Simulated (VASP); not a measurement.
# BeRu (P4/mmm) in VASP: further runs, part 2 of 2

VASP 6.6.1. The steps go on from the part before.

### Step 3. Relaxation of the atoms, PBEsol

Input file INCAR:

```
PREC = Accurate
ENCUT = 520
EDIFF = 1E-7
ISMEAR = 1
SIGMA = 0.2
LREAL = F
LASPH = T
NELM = 60
ALGO = Normal
ISIF = 2
LWAVE = F
LCHARG = F
GGA = PS
IBRION = 2
NSW = 40
EDIFFG = -0.005
```

Input file KPOINTS:

```
regular mesh
0
Gamma
  11 11 7
```

Input file POSCAR:

```
BeRu
1.0
    2.2883455500      0.0000000000      0.0000000000
    0.0000000000      2.2883455500      0.0000000000
    0.0000000000      0.0000000000      3.7829166300
Be Ru
1 1
Direct
    0.5000000000      0.5000000000      0.0000000000
    0.5000000000      0.5000000000      0.5000000000
```

Potentials or basis: VASP PAW PBE potentials, release 64 (Be, Ru_pv).

On the command line:

```sh
$ cat potpaw_PBE.64/Be/POTCAR potpaw_PBE.64/Ru_pv/POTCAR > POTCAR
$ mpirun -np 1 vasp_std > vasp.out
```

OUTCAR:

```text
PREC = Accurate
   ENCUT = 520
   EDIFF = 1E-7
   ISMEAR = 1
   LREAL = F
   LASPH = T
   NELM = 60
   ISIF = 2
   GGA = PS
   IBRION = 2
   NSW = 40
   EDIFFG = -0.005

 ion  position               nearest neighbor table
   1  0.500  0.500  0.000-   2 1.89   2 1.89
   2  0.500  0.500  0.500-   1 1.89   1 1.89

  LATTYP: Found a simple tetragonal cell.
 ALAT       =     2.2883455500
 C/A-ratio  =     1.6531229866

  Lattice vectors:

 A1 = (   2.2883455500,   0.0000000000,   0.0000000000)
 A2 = (   0.0000000000,   2.2883455500,   0.0000000000)
 A3 = (   0.0000000000,   0.0000000000,   3.7829166300)

Analysis of symmetry for initial positions (statically):
=====================================================================
 Subroutine PRICEL returns:
 Original cell was already a primitive cell.

 Routine SETGRP: Setting up the symmetry group for a
 simple tetragonal supercell.

 Subroutine GETGRP returns: Found 16 space group operations
 (whereof 16 operations were pure point group operations)
 out of a pool of 16 trial point group operations.

The static configuration has the point symmetry D_4h.

Analysis of symmetry for dynamics (positions and initial velocities):
=====================================================================
 Subroutine PRICEL returns:
 Original cell was already a primitive cell.

 Routine SETGRP: Setting up the symmetry group for a
 simple tetragonal supercell.

 Subroutine GETGRP returns: Found 16 space group operations
 (whereof 16 operations were pure point group operations)
 out of a pool of 16 trial point group operations.

The dynamic configuration has the point symmetry D_4h.

 Subroutine INISYM returns: Found 16 space group operations
 (whereof 16 operations are pure point group operations),
 and found     1 'primitive' translations

----------------------------------------------------------------------------------------

                                     Primitive cell

[... 115 lines left out ...]
   GGA     = PS    functional components
   LHFCALC =     F    Hartree Fock is set to
   AEXX    =    0.0000 exact exchange contribution
   IVDW    =     0    specifies the selected vdW correction
   LEPSILON=     F    determine dielectric tensor
   LRPA    =     F    only Hartree local field effects (RPA)
 conjugate gradient relaxation of ions
 non-spin polarized calculation
 Methfessel and Paxton  Order N= 1 SIGMA  =   0.20
  energy-cutoff  :      520.00
  volume of cell :       19.81
 maximum number of plane-waves:       546
 NGX is ok and might be reduce to    18

 number of electron      16.0000008 magnetization

 Free energy of the ion-electron system (eV)
  ---------------------------------------------------
  ext. energy  EPLUGINS =         0.00000000
  ---------------------------------------------------
  free energy    TOTEN  =       -10.57932562 eV

  energy without entropy =      -10.57956515  energy(sigma->0) =      -10.57940547

 E-fermi :  11.8508     XC(G=0): -13.1531

 val. band max:       11.8401794954   @ k =   0.0909   0.0000   0.2857
 cond. band min:      11.8698593075   @ k =   0.0000   0.0000   0.4286
 fundamental gap:      0.0296798121
 Fermi energy:        11.8508108427

 k-point     1 :       0.0000    0.0000    0.0000
  band No.  band energies     occupation
      1     -31.7323      2.00000
      2     -30.2652      2.00000
      3     -30.2652      2.00000
      4       2.1726      2.00000
      5       4.8739      2.00000
      6       5.2583      2.00000
      7      11.3542      2.00250
      8      12.2617     -0.01335
      9      12.2617     -0.01335
     10      14.8170     -0.00000
     11      19.6462      0.00000
     12      22.6671      0.00000
[... 331 lines left out ...]
 k-point    24 :       0.1818    0.0000    0.1429
  band No.  band energies     occupation
      1     -31.6408      2.00000
      2     -30.9972      2.00000
      3     -30.2007      2.00000
      4       3.1904      2.00000
      5       5.3935      2.00000
      6       7.0545      2.00000
      7       8.5591      2.00000
      8      12.3744     -0.00135
      9      13.0557     -0.00000
     10      13.4377     -0.00000
     11      18.6306      0.00000
     12      22.6463      0.00000

 [... further k-points ...]
[... 5 lines left out ...]
  --------------------------------------------------------------------------------------
  -------------------------------------------------------------------------------------
  Total        8.6702565      8.6702565     15.6896185      0.0000000     -0.0000000      0.0000000
  in kB      701.2494725    701.2494725   1268.9747611      0.0000000     -0.0000000      0.0000000
  external PRESSURE =     890.4912353 kB  Pullay stress =       0.0000000 kB

 VOLUME and BASIS-vectors are now :
 -----------------------------------------------------------------------------
  energy-cutoff  :      520.00
  volume of cell :       19.81
      direct lattice vectors                 reciprocal lattice vectors
     2.288345550  0.000000000  0.000000000     0.436996939  0.000000000  0.000000000
     0.000000000  2.288345550  0.000000000     0.000000000  0.436996939  0.000000000
     0.000000000  0.000000000  3.782916630     0.000000000  0.000000000  0.264346296

 POSITION                                       TOTAL-FORCE (eV/Angst)
 -----------------------------------------------------------------------------------
      1.14417      1.14417      0.00000         0.000000      0.000000      0.000000
      1.14417      1.14417      1.89146         0.000000      0.000000      0.000000
 -----------------------------------------------------------------------------------
    total drift:                                0.000000     -0.000000     -0.000000

  FREE ENERGIE OF THE ION-ELECTRON SYSTEM (eV)
  ---------------------------------------------------
  free  energy   TOTEN  =       -10.5793256231 eV

  energy  without entropy=      -10.5795651546  energy(sigma->0) =      -10.57940547

 reached required accuracy - stopping structural energy minimisation
```

OSZICAR:

```text
N       E                     dE             d eps       ncg     rms          rms(c)
DAV:   1     0.121848647953E+03    0.12185E+03   -0.10128E+04  2032   0.140E+03
DAV:   2    -0.938897225555E+01   -0.13124E+03   -0.12419E+03  2184   0.365E+02
DAV:   3    -0.113502768044E+02   -0.19613E+01   -0.19442E+01  2364   0.504E+01
DAV:   4    -0.113658717189E+02   -0.15595E-01   -0.15591E-01  2688   0.424E+00
DAV:   5    -0.113661472906E+02   -0.27557E-03   -0.27556E-03  2424   0.410E-01    0.216E+01
DAV:   6    -0.107590425642E+02    0.60710E+00   -0.32456E+00  2280   0.213E+01    0.716E+00
DAV:   7    -0.106142184163E+02    0.14482E+00   -0.55550E-01  2196   0.894E+00    0.606E+00
DAV:   8    -0.105794313430E+02    0.34787E-01   -0.46555E-02  2420   0.278E+00    0.387E-01
DAV:   9    -0.105793165890E+02    0.11475E-03   -0.34453E-03  2436   0.476E-01    0.955E-02
DAV:  10    -0.105793286560E+02   -0.12067E-04   -0.17236E-04  2412   0.177E-01    0.689E-03
DAV:  11    -0.105793263642E+02    0.22918E-05   -0.50194E-06  2696   0.271E-02    0.684E-03
DAV:  12    -0.105793256504E+02    0.71374E-06   -0.42258E-07  2372   0.622E-03    0.738E-04
DAV:  13    -0.105793256231E+02    0.27360E-07   -0.18445E-08  1528   0.130E-03
   1 F= -.10579326E+02 E0= -.10579405E+02  d E =-.105793E+02
```

CONTCAR:

```text
BeRu
   1.00000000000000
     2.2883455499999998    0.0000000000000000    0.0000000000000000
     0.0000000000000000    2.2883455499999998    0.0000000000000000
     0.0000000000000000    0.0000000000000000    3.7829166299999999
  Be              Ru
     1     1
Direct
     0.5000000000000000    0.5000000000000000    0.0000000000000000
     0.5000000000000000    0.5000000000000000    0.5000000000000000

  0.00000000E+00  0.00000000E+00  0.00000000E+00
  0.00000000E+00  0.00000000E+00  0.00000000E+00
```

It took 16 s on 1 thread of Intel Xeon Platinum 8488C (Sapphire Rapids), shared host; peak memory 0.14 GiB.

What came out:

```
Free energy             : -10.5793 eV
Pressure after relaxing : 89.0 GPa
Band gap on the k mesh  : none (metal or under the smearing width)
```

Final structure:
```cif
data_structure
_symmetry_space_group_name_H-M 'P 1'
_symmetry_Int_Tables_number 1
_cell_length_a 2.2883
_cell_length_b 2.2883
_cell_length_c 3.7829
_cell_angle_alpha 90.000
_cell_angle_beta 90.000
_cell_angle_gamma 90.000
_cell_volume 19.81
loop_
_atom_site_label
_atom_site_type_symbol
_atom_site_fract_x
_atom_site_fract_y
_atom_site_fract_z
_atom_site_occupancy
Be1 Be 0.50000 0.50000 0.00000 1
Ru1 Ru 0.50000 0.50000 0.50000 1
```

Caveat: the relaxation stopped at its first step, so nothing moved; the pressure on the cell as given is tens of GPa; the PAW data sets were made with another functional, which shifts forces and pressure a little.

### Step 4. Molecular dynamics, AM05+D4

This run uses another cell than the first one: it holds 16 atoms, not 2.

Input file INCAR:

```
ALGO     = Fast           # electronic algorithm
ANDERSEN_PROB= 0.1          
EDIFF    = 1E-5           # SCF threshold, eV
ENCUT    = 420            # plane-wave cutoff, eV
GGA      = AM             # functional
IBRION   = 0              # ionic algorithm
ISIF     = 2              # what is computed and relaxed
ISMEAR   = 0              # smearing method
ISYM     = 0            
IVDW     = 13             # dispersion correction
LASPH    = T              # aspherical terms in the spheres
LCHARG   = F              # write CHGCAR
LREAL    = Auto         
LWAVE    = F              # write WAVECAR
MDALGO   = 1            
NELM     = 100            # most SCF steps
NELMIN   = 4            
NSW      = 40             # ionic steps
POTIM    = 2              # step
PREC     = Normal         # precision mode
RANDOM_SEED= 741767 0 0   
SIGMA    = 0.1            # smearing width, eV
TEBEG    = 500          
TEEND    = 500
```

Input file KPOINTS:

```
k-points
0
Gamma
  2 2 2
```

Input file POSCAR:

```
BeRu
1.0
    4.5766911000      0.0000000000      0.0000000000
    0.0000000000      4.5766911000      0.0000000000
    0.0000000000      0.0000000000      7.5658332600
Be Ru
8 8
Cartesian
    1.1441727750      1.1441727750      0.0000000000
    1.1441727750      1.1441727750      3.7829166300
    1.1441727750      3.4325183250      0.0000000000
    1.1441727750      3.4325183250      3.7829166300
    3.4325183250      1.1441727750      0.0000000000
    3.4325183250      1.1441727750      3.7829166300
    3.4325183250      3.4325183250      0.0000000000
    3.4325183250      3.4325183250      3.7829166300
    1.1441727750      1.1441727750      1.8914583150
    1.1441727750      1.1441727750      5.6743749450
    1.1441727750      3.4325183250      1.8914583150
    1.1441727750      3.4325183250      5.6743749450
    3.4325183250      1.1441727750      1.8914583150
    3.4325183250      1.1441727750      5.6743749450
    3.4325183250      3.4325183250      1.8914583150
    3.4325183250      3.4325183250      5.6743749450
```

On the command line:

```sh
$ cat potpaw_PBE.64/Be/POTCAR potpaw_PBE.64/Ru_pv/POTCAR > POTCAR
$ mpirun -np 1 vasp_std > vasp.out
```

It took 36 min on 1 thread of Intel Xeon Platinum 8488C (Sapphire Rapids), shared host; peak memory 0.26 GiB.

The run converged. Its results:

| Item | Value |
| --- | --- |
| Dispersion energy per atom | -0.191 eV |

Caveat: the k mesh is coarse (spacing up to 0.69 Å⁻¹), so the values aren't converged; the PAW data sets were made with another functional, which shifts forces and pressure a little.

### Step 5. The reference run

An earlier run on the cell as given: functional PBE; potentials or basis VASP PAW PBE potentials, release 64 (Be, Ru_pv); cutoff 520 eV; k mesh 11 × 11 × 7; occupations fermi-dirac, width 0.05 eV; no spin polarisation.

* Pressure: 96.6 GPa
* Band gap on the k mesh: none (metal or under the smearing width)

### Step 6. Summary

```csv
task,level,cell,k mesh,cutoff (eV),smearing,supercell matrix,temperature,mesh quality,gap on the mesh (eV),pressure (GPa)
relaxation of cell and atoms,PBE,relaxed,11 × 11 × 7,600,methfessel-paxton 0.2 eV,-,-,not flagged,none,-0.1
relaxation of the atoms,PBEsol,atoms relaxed,11 × 11 × 7,520,methfessel-paxton 0.2 eV,-,-,not flagged,none,89.0
molecular dynamics,AM05+D4,as given,2 × 2 × 2,420,gaussian 0.1 eV,"[2, 0, 0, 0, 2, 0, 0, 0, 2]",500,coarse,-,-
single point,PBE,as given,11 × 11 × 7,520,fermi-dirac 0.05 eV,-,-,not flagged,none,96.6
```

Alike in all rows: potentials or basis VASP PAW PBE potentials, release 64 (Be, Ru_pv); no spin polarisation.

Caveats: some runs use coarse meshes; the pressure on the cell as given is tens of GPa (some runs); the PAW data sets were made with another functional, which shifts forces and pressure a little (some runs); the relaxation stopped at its first step, so nothing moved (some runs).

Total energies depend on the potentials used, so only differences within one code and one set of settings carry meaning.
